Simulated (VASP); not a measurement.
Calculation: LDA (Ceperley-Alder, Perdew-Zunger), VASP's LDA PAW potentials (set 64) (plane waves; VASP 6.6.1). Each cell was relaxed at this level, without spin-orbit coupling.

**Question.** Which of these comes out without a gap?
A. Tc, P6_3/mmc (194)
B. BeS, F-43m (216)
C. CaO, Fm-3m (225)
D. Li2S, Fm-3m (225)

**Answer.** A, Tc, P6_3/mmc (194). The others have gaps of 2.83 eV (BeS, F-43m (216)), 3.12 eV (Li2S, Fm-3m (225)), 3.42 eV (CaO, Fm-3m (225)).
